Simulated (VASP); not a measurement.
# SnTeS in VASP: further runs

The runs below take SnTeS through single point, with PBE+D3(BJ).

All numbers are computed with VASP 6.6.1; they aren't measurements. Logs are shortened: lines on timing, memory, paths and dates and some standing lists are left out, and cuts for length are marked.

## 1. The slab as given

The cell holds a slab with vacuum, 3 atoms: a = 3.590 Å, b = 3.590 Å, c = 32.000 Å, α = 90.00°, β = 90.00°, γ = 120.00°.

The cell was built by a generator and needn't be a form met in nature.

## 2. Single point, PBE+D3(BJ)

The input, INCAR:

```
SYSTEM = SnTeS
PREC = Accurate
ENCUT = 520
EDIFF = 1E-6
ISMEAR = 0
SIGMA = 0.1
LREAL = .False.
LASPH = .True.
NELM = 100
ALGO = Fast
ISIF = 2
LWAVE = .False.
LCHARG = .False.
LDIPOL = .True.
IDIPOL = 3
DIPOL = 0.5 0.5 0.500
GGA = PE
IVDW = 12
NBANDS = 20
```

The input, KPOINTS:

```
Automatic mesh
0
Gamma
  15 15 1
  0 0 0
```

The input, POSCAR:

```
SnTeS
1.0
    3.5898945112      0.0000000000      0.0000000000
   -1.7949472556      3.1089398436      0.0000000000
    0.0000000000      0.0000000000     32.0000000000
Sn S Te
1 1 1
Direct
    0.0000000000      0.0000000000      0.5098804659
    0.3333333333      0.6666666667      0.5582755275
    0.3333333333      0.6666666667      0.4318440066
```

Potentials or basis: VASP PAW PBE potentials, release 64 (Sn_d, S, Te).

Started as:

```bash
> cat potpaw_PBE.64/Sn_d/POTCAR potpaw_PBE.64/S/POTCAR potpaw_PBE.64/Te/POTCAR > POTCAR
> mpirun -np 1 vasp_std > vasp.out
```

OUTCAR:

```text
SYSTEM = SnTeS
   PREC = Accurate
   ENCUT = 520
   EDIFF = 1E-6
   ISMEAR = 0
   LREAL = .False.
   LASPH = .True.
   NELM = 100
   ISIF = 2
   GGA = PE
   IVDW = 12
 IVDW          = 12

 ion  position               nearest neighbor table
   1  0.000  0.000  0.510-   2 2.59   2 2.59   2 2.59   3 3.25   3 3.25   3 3.25
   2  0.333  0.667  0.558-   1 2.59   1 2.59   1 2.59
   3  0.333  0.667  0.432-   1 3.25   1 3.25   1 3.25

  LATTYP: Found a hexagonal cell.
 ALAT       =     3.5898945112
 C/A-ratio  =     8.9139109520

  Lattice vectors:

 A1 = (   3.5898945112,   0.0000000000,   0.0000000000)
 A2 = (  -1.7949472556,   3.1089398436,   0.0000000000)
 A3 = (   0.0000000000,   0.0000000000,  32.0000000000)

Analysis of symmetry for initial positions (statically):
=====================================================================
 Subroutine PRICEL returns:
 Original cell was already a primitive cell.

 Routine SETGRP: Setting up the symmetry group for a
 hexagonal supercell.

 Subroutine GETGRP returns: Found  6 space group operations
 (whereof  6 operations were pure point group operations)
 out of a pool of 24 trial point group operations.

The static configuration has the point symmetry C_3v.

Analysis of symmetry for dynamics (positions and initial velocities):
=====================================================================
 Subroutine PRICEL returns:
 Original cell was already a primitive cell.

 Routine SETGRP: Setting up the symmetry group for a
 hexagonal supercell.

 Subroutine GETGRP returns: Found  6 space group operations
 (whereof  6 operations were pure point group operations)
 out of a pool of 24 trial point group operations.

The dynamic configuration has the point symmetry C_3v.

 Subroutine INISYM returns: Found  6 space group operations
 (whereof  6 operations are pure point group operations),
 and found     1 'primitive' translations

----------------------------------------------------------------------------------------

                                     Primitive cell

  volume of cell :     357.1445

  direct lattice vectors                    reciprocal lattice vectors
     3.589894511  0.000000000  0.000000000     0.278559717  0.160826528  0.000000000
    -1.794947256  3.108939844  0.000000000     0.000000000  0.321653055  0.000000000
     0.000000000  0.000000000 32.000000000     0.000000000  0.000000000  0.031250000

  length of vectors
     3.589894511  3.589894511 32.000000000     0.321653055  0.321653055  0.031250000

  position of ions in fractional coordinates (direct lattice)
     0.000000000  0.000000000  0.509880466
     0.333333333  0.666666667  0.558275528
     0.333333333  0.666666667  0.431844007

  ion indices of the primitive-cell ions
   primitive index   ion index
                 1           1
                 2           2
                 3           3

----------------------------------------------------------------------------------------

 KPOINTS: Automatic mesh

Automatic generation of k-mesh.
 Grid dimensions read from file:
 generate k-points for:   15   15    1

 Generating k-lattice:

  Cartesian coordinates                     Fractional coordinates (reciprocal lattice)
     0.018570648  0.010721769  0.000000000     0.066666667  0.000000000  0.000000000
     0.000000000  0.021443537  0.000000000     0.000000000  0.066666667  0.000000000
     0.000000000  0.000000000  0.031250000     0.000000000  0.000000000  1.000000000

  Length of vectors
     0.021443537  0.021443537  0.031250000

  Shift w.r.t. Gamma in fractional coordinates (k-lattice)
     0.000000000  0.000000000  0.000000000

 Subroutine IBZKPT returns following result:
 ===========================================

 Found     27 irreducible k-points:

 Following reciprocal coordinates:
            Coordinates               Weight
  0.000000  0.000000  0.000000      1.000000
  0.066667  0.000000  0.000000      6.000000
  0.133333  0.000000  0.000000      6.000000
  0.200000  0.000000  0.000000      6.000000
  0.266667  0.000000  0.000000      6.000000
  0.333333 -0.000000  0.000000      6.000000
[... 16 lines left out ...]
  0.333333  0.200000  0.000000     12.000000
  0.400000  0.200000  0.000000      6.000000
 [... further k-points ...]
   k-points           NKPTS =     27   k-points in BZ     NKDIM =     27   number of bands    NBANDS=     20
   number of dos      NEDOS =    301   number of ions     NIONS =      3
   total plane-waves  NPLWV = 188160
   dimension x,y,z NGX =    28 NGY =   28 NGZ =  240
   dimension x,y,z NGXF=    56 NGYF=   56 NGZF=  480
   ions per type =               1   1   1
   NGX,Y,Z   is equivalent  to a cutoff of  12.97, 12.97, 12.47 a.u.
   NGXF,Y,Z  is equivalent  to a cutoff of  25.93, 25.93, 24.94 a.u.
 SYSTEM =  SnTeS
   PREC   = accura    normal or accurate (medium, high low for compatibility)
   ISTART =      0    job   : 0-new  1-cont  2-samecut
   ICHARG =      2    charge: 1-file 2-atom 10-const
   ISPIN  =      1    spin polarized calculation?
   LNONCOLLINEAR =      F non collinear calculations
   LSORBIT =      F    spin-orbit coupling
   LASPH  =      T    aspherical Exc in radial PAW
   ENCUT  =  520.0 eV  38.22 Ry    6.18 a.u.   6.67  6.67 59.50*2*pi/ulx,y,z
   NELM   =    100;   NELMIN=  2; NELMDL= -5     # of ELM steps
   EDIFF  = 0.1E-05   stopping-criterion for ELM
[... 8 lines left out ...]
   TEBEG  =    0.0;   TEEND  =   0.0 temperature during run
   PSTRESS=    0.0 pullay stress
   NELECT =      26.0000    total number of electrons
   NUPDOWN=      -1.0000    fix difference up-down
   EMIN   =  10.00;   EMAX   =-10.00  energy-range for DOS
   EFERMI =   0.00;   METHOD = LEGACY
   ISMEAR =     0;   SIGMA  =   0.10  broadening in eV -4-tet -1-fermi 0-gaus
   EFERMI_NEDOS =   21; number of points for ismear=-14 and -15
   IALGO  =     68    algorithm
   IMIX   =      4    mixing-type and parameters
     AMIX     =   0.40;   BMIX     =  1.00
     AMIX_MAG =   1.60;   BMIX_MAG =  1.00
  volume/ion in A,a.u.               =     119.05       803.38
  Fermi-wavevector in a.u.,A,eV,Ry     =   0.683573  1.291765  6.357614  0.467271
  Thomas-Fermi vector in A             =   1.762975
   LORBIT       =      0    0 simple, 1 ext, 2 COOP (PROOUT), +10 PAW based schemes
   GGA     = PE    functional components
   LHFCALC =     F    Hartree Fock is set to
   AEXX    =    0.0000 exact exchange contribution
   IVDW    =    12    specifies the selected vdW correction
   LEPSILON=     F    determine dielectric tensor
   LRPA    =     F    only Hartree local field effects (RPA)
 non-spin polarized calculation
 RMM-DIIS sequential band-by-band and
 Gauss-broadening in eV      SIGMA  =   0.10
  energy-cutoff  :      520.00
  volume of cell :      357.14
 maximum number of plane-waves:      9691
 NGX is ok and might be reduce to    28
   NGX = 13   NGY = 13   NGZ =119

 dipolmoment           0.000000      0.000000     -0.037425 electrons x Angstroem

 number of electron      25.9999996 magnetization

 dipolmoment           0.000000      0.000000      0.036432 electrons x Angstroem

 Free energy of the ion-electron system (eV)
  ---------------------------------------------------
  ext. energy  EPLUGINS =         0.00000000
  ---------------------------------------------------
  free energy    TOTEN  =       -11.05653039 eV

  energy without entropy =      -11.04603104  energy(sigma->0) =      -11.05128072

 E-fermi :  -2.6129     XC(G=0):  -2.5244

 val. band max:       -2.6226412072   @ k =   0.2667   0.2000   0.0000
 cond. band min:      -2.5599370402   @ k =   0.2667   0.0667   0.0000
 fundamental gap:      0.0627041670
 Fermi energy:        -2.6129318752

 k-point     1 :       0.0000    0.0000    0.0000
  band No.  band energies     occupation
      1     -24.1961      2.00000
      2     -24.1961      2.00000
      3     -24.1240      2.00000
      4     -24.0963      2.00000
      5     -24.0963      2.00000
      6     -16.6714      2.00000
[... 12 lines left out ...]
     19       2.4602      0.00000
     20       2.5217      0.00000

 k-point     2 :       0.0667    0.0000    0.0000
  band No.  band energies     occupation
      1     -24.1973      2.00000
      2     -24.1925      2.00000
      3     -24.1218      2.00000
      4     -24.0990      2.00000
      5     -24.0968      2.00000
      6     -16.6222      2.00000
[... 12 lines left out ...]
     19       2.5393      0.00000
     20       2.5973      0.00000

 k-point     3 :       0.1333    0.0000    0.0000
  band No.  band energies     occupation
      1     -24.2010      2.00000
      2     -24.1823      2.00000
      3     -24.1160      2.00000
      4     -24.1060      2.00000
      5     -24.0981      2.00000
      6     -16.4777      2.00000
[... 12 lines left out ...]
     19       2.7206      0.00000
     20       2.7866      0.00000

 k-point     4 :       0.2000    0.0000    0.0000
  band No.  band energies     occupation
      1     -24.2072      2.00000
      2     -24.1674      2.00000
      3     -24.1187      2.00000
      4     -24.1040      2.00000
      5     -24.0999      2.00000
      6     -16.2481      2.00000
[... 429 lines left out ...]
 k-point    23 :       0.3333    0.2000    0.0000
  band No.  band energies     occupation
      1     -24.2109      2.00000
      2     -24.1464      2.00000
      3     -24.1363      2.00000
      4     -24.1117      2.00000
      5     -24.0682      2.00000
      6     -15.0726      2.00000
[... 12 lines left out ...]
     19       4.7454      0.00000
     20       5.3615      0.00000

 k-point    24 :       0.4000    0.2000    0.0000
  band No.  band energies     occupation
      1     -24.2114      2.00000
      2     -24.1468      2.00000
      3     -24.1357      2.00000
      4     -24.1110      2.00000
      5     -24.0676      2.00000
      6     -14.9935      2.00000
[... 12 lines left out ...]
     19       4.7351      0.00000
     20       5.4279      0.00000

 [... further k-points ...]

------------------------ aborting loop because EDIFF is reached ----------------------------------------

 vacuum level on the upper side and lower side of the slab       (xc-potential included)         0.284        -0.296

 Edisp (eV)   -0.83468

 E8    (eV) :    -0.3887

  FORCE on cell =-STRESS in cart. coord.  units (eV):
  Direction    XX          YY          ZZ          XY          YZ          ZX
  --------------------------------------------------------------------------------------
  -------------------------------------------------------------------------------------
  Total      -0.04014    -0.04014    -0.03067     0.00000     0.00000     0.00000
  in kB      -0.18005    -0.18005    -0.13760     0.00000     0.00000     0.00000
  external pressure =       -0.17 kB  Pullay stress =        0.00 kB

 VOLUME and BASIS-vectors are now :
 -----------------------------------------------------------------------------
  energy-cutoff  :      520.00
  volume of cell :      357.14
      direct lattice vectors                 reciprocal lattice vectors
     3.589894511  0.000000000  0.000000000     0.278559717  0.160826528  0.000000000
    -1.794947256  3.108939844  0.000000000     0.000000000  0.321653055  0.000000000
     0.000000000  0.000000000 32.000000000     0.000000000  0.000000000  0.031250000

 POSITION                                       TOTAL-FORCE (eV/Angst)
 -----------------------------------------------------------------------------------
      0.00000      0.00000     16.31617         0.000000     -0.000000      0.004358
     -0.00000      2.07263     17.86482        -0.000000     -0.000000     -0.004762
     -0.00000      2.07263     13.81901        -0.000000      0.000000      0.000405
 -----------------------------------------------------------------------------------
    total drift:                                0.000000     -0.000000      0.000601

  FREE ENERGIE OF THE ION-ELECTRON SYSTEM (eV)
  ---------------------------------------------------
  free  energy   TOTEN  =       -11.8912130488 eV

  energy  without entropy=      -11.8807137014  energy(sigma->0) =      -11.88596338

 vacuum level on the upper side and lower side of the slab         2.836         2.246
```

It took 8.7 min on 1 thread of Intel Xeon Platinum 8375C at 2.90GHz (Ice Lake), shared host; peak memory 0.59 GiB.

What came out:

- Free energy: -11.8912 eV
- Largest force: 0.005 eV/Å
- Band gap on the k mesh: none (metal or under the smearing width)
- Dispersion energy per atom: -0.278 eV

Forces on the atoms (eV/Å):
```
Sn   0.000  0.000  0.004
S    0.000  0.000 -0.005
Te   0.000  0.000  0.000
```

Levels at points of the mesh, in eV from the Fermi level:
| k point | band 11 | band 12 | band 13 | band 14 | band 15 | band 16 |
| --- | --- | --- | --- | --- | --- | --- |
| (0.00, 0.00, 0.00) | -1.26 | 0.18 | 1.76 | 1.76 | 3.33 | 4.71 |

The run has no spin-orbit coupling, so splittings on Te are missing.

## 3. Single point, PBE+D3(BJ)

Changes to INCAR since step 2:

```diff
@@ -3,3 +3,3 @@
 ENCUT = 520
-EDIFF = 1E-6
+EDIFF = 1E-7
 ISMEAR = 0
@@ -8,3 +8,3 @@
 LASPH = .True.
-NELM = 100
+NELM = 60
 ALGO = Fast
```

KPOINTS is that of step 2.

The input, POSCAR:

```
SnTeS
1.0
    3.5909529841      0.0000000000      0.0000000000
   -1.7954764921      3.1098565081      0.0000000000
    0.0000000000      0.0000000000     32.0000000000
Sn S Te
1 1 1
Direct
    0.0000000000      0.0000000000      0.5096882762
    0.3333333333      0.6666666667      0.5580900697
    0.3333333333      0.6666666667      0.4322216541
```

Potentials or basis: VASP PAW PBE potentials, release 64 (Sn_d, S, Te).

Started as:

```bash
> cat potpaw_PBE.64/Sn_d/POTCAR potpaw_PBE.64/S/POTCAR potpaw_PBE.64/Te/POTCAR > POTCAR
> mpirun -np 1 vasp_std > vasp.out
```

It took 7 min on 1 thread of Intel Xeon Platinum 8375C at 2.90GHz (Ice Lake), shared host; peak memory 0.6 GiB.

It converged, with:

* Free energy: -11.8909 eV
* Largest force: 0.033 eV/Å
* Band gap on the k mesh: none (metal or under the smearing width)
* Dispersion energy per atom: -0.279 eV

Forces in eV/Å, atoms in the order of the input:
```
Sn   0.000  0.000  0.032
S    0.000  0.000  0.001
Te   0.000  0.000 -0.033
```

Levels at points of the mesh, in eV from the Fermi level:
```
           k point  band 10  band 11  band 12  band 13  band 14  band 15  band 16  band 17
(0.00, 0.00, 0.00)    -1.27    -1.27     0.21     1.74     1.74     3.34     4.71     4.78
```

## 4. Single point, PBE+D3(BJ)

The input, INCAR:

```
SYSTEM = SnTeS
ALGO = Normal ; DIPOL = 0.5 0.5 0.500
EDIFF = 1E-6 ; ENCUT = 520
GGA = PE ; IDIPOL = 3
ISIF = 2 ; ISMEAR = 0
IVDW = 12 ; LASPH = .True.
LCHARG = .True. ; LDIPOL = .True.
LELF = .True. ; LREAL = .False.
LVACPOTAV = .True. ; LVHAR = .True.
LWAVE = .False. ; NBANDS = 20
NELM = 80 ; PREC = Accurate
SIGMA = 0.1
```

The input, KPOINTS:

```
k-points
0
Gamma
  6 6 1
  0 0 0
```

POSCAR is that of step 3.

Started as:

```bash
> cat potpaw_PBE.64/Sn_d/POTCAR potpaw_PBE.64/S/POTCAR potpaw_PBE.64/Te/POTCAR > POTCAR
> mpirun -np 1 vasp_std > vasp.out
```

Run time: 2.9 min. Hardware: 1 thread of Intel Xeon Platinum 8375C at 2.90GHz (Ice Lake), shared host; peak memory 0.49 GiB.

The run converged. Its results:

```
Free energy                     : -11.8813 eV
Largest force                   : 0.015 eV/Å
Band gap on the k mesh          : none (metal or under the smearing width)
Dispersion energy per atom      : -0.279 eV
Work function of the upper face : 5.60 eV
Work function of the lower face : 5.03 eV
```

Forces on the atoms (eV/Å):
```
Sn   0.000  0.000 -0.013
S    0.000  0.000 -0.002
Te   0.000  0.000  0.015
```

Levels at points of the mesh, in eV from the Fermi level:
```csv
k point,band 10,band 11,band 12,band 13,band 14,band 15,band 16,band 17
"(0.00, 0.00, 0.00)",-1.12,-1.12,0.36,1.91,1.91,3.49,4.86,4.93
"(0.50, 0.00, 0.00)",-4.07,-2.33,-1.37,-0.78,0.24,1.91,3.85,4.67
```

Spin-orbit coupling is left out, which matters for the levels of Te.

## 5. Single point, PBE+D3(BJ)

This run uses another cell than the first one, of 105.17 Å³/atom, 0.883 times its volume.

The input, INCAR:

```
SYSTEM = SnTeS
ALGO = Normal ; DIPOL = 0.5 0.5 0.500
EDIFF = 1E-6 ; ENCUT = 520
GGA = PE ; IDIPOL = 3
ISIF = 2 ; ISMEAR = 0
IVDW = 12 ; LASPH = .TRUE.
LCHARG = .TRUE. ; LDIPOL = .TRUE.
LELF = .TRUE. ; LREAL = .FALSE.
LVACPOTAV = .TRUE. ; LVHAR = .TRUE.
LWAVE = .FALSE. ; NBANDS = 20
NELM = 100 ; PREC = Accurate
SIGMA = 0.1
```

The input, KPOINTS:

```
k-points
0
G
  6 6 1
  0 0 0
```

The input, POSCAR:

```
SnTeS
1.0
    3.3741178400      0.0000000000      0.0000000000
   -1.6870589200      2.9220717648      0.0000000000
    0.0000000000      0.0000000000     32.0000000000
Sn S Te
1 1 1
Direct
    0.0000000000      0.0000000000      0.5000000000
    0.3333333333      0.6666666667      0.5494952400
    0.3333333333      0.6666666667      0.4505047600
```

Started as:

```bash
> cat potpaw_PBE.64/Sn_d/POTCAR potpaw_PBE.64/S/POTCAR potpaw_PBE.64/Te/POTCAR > POTCAR
> mpirun -np 1 vasp_std > vasp.out
```

Run time: 2.6 min. Hardware: 1 thread of Intel Xeon Platinum 8375C at 2.90GHz (Ice Lake), shared host; peak memory 0.46 GiB.

It converged, with:

```yaml
Free_energy: -8.5485 eV
Largest_force: 9.038 eV/Å
Band_gap_on_the_k_mesh: none (metal or under the smearing width)
Dispersion_energy_per_atom: -0.352 eV
Work_function_of_the_upper_face: 5.59 eV
Work_function_of_the_lower_face: 4.07 eV
```

Forces in eV/Å, atoms in the order of the input:
```
Sn   0.000  0.000  7.135
S    0.000  0.000  1.903
Te   0.000  0.000 -9.038
```

Levels at points of the mesh, in eV from the Fermi level:
```csv
k point,band 11,band 12,band 13,band 14,band 15,band 16
"(0.00, 0.00, 0.00)",-1.14,0.57,0.57,1.64,3.42,4.17
"(0.50, 0.00, 0.00)",-3.54,-1.13,-1.06,-0.45,1.44,3.45
```

Spin-orbit coupling is left out, which matters for the levels of Te.

## 6. Summary

| cell | k mesh | gap on the mesh (eV) | largest force (eV/Å) | work function (eV) |
| --- | --- | --- | --- | --- |
| P3m1, 119.05 Å³/atom | 15 × 15 × 1 | none | - | - |
| P3m1, 119.12 Å³/atom | 15 × 15 × 1 | none | 0.03 | - |
| P3m1, 119.12 Å³/atom | 6 × 6 × 1 | none | 0.01 | 5.60 |
| P3m1, 105.17 Å³/atom | 6 × 6 × 1 | none | 9.04 | 5.59 |

Alike in all rows: task single point; level PBE+D3(BJ); potentials or basis VASP PAW PBE potentials, release 64 (Sn_d, S, Te); no spin polarisation; cutoff (eV) 520; smearing gaussian 0.1 eV.

Every run on the cell as given and a fine mesh finds a metal.

Total energies depend on the potentials used, so only differences within one code and one set of settings carry meaning.
